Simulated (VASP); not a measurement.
```xyz
2
Lattice="0.0000 2.3158 2.2809 2.2593 0.0000 2.2809 2.2593 2.3158 0.0000" Properties=species:S:1:pos:R:3 pbc="T T T"
Ga     0.0000     0.0000     0.0000
N      1.2080     1.1579     1.1404
```

Level of theory: PBE GGA, VASP's PBE PAW potentials (set 64) (plane waves; VASP 6.6.1). Numerical set-up: 520 eV cut-off, 9×9×9 Γ-centred mesh, Gaussian smearing of 0.050 eV, potentials Ga_d N.

Q: Give the stress tensor in GPa (positive for a compressed cell).

A: 
```
-0.90   0.00   0.00
 0.00  -3.30  -3.30
 0.00  -3.30  -1.31
```
The pressure is its mean diagonal, -1.84 GPa.

The compound is GaN in the zinc blende structure, a metastable form; wurtzite is the usual one. The cell was not relaxed at this level, atoms are displaced from their ideal sites.
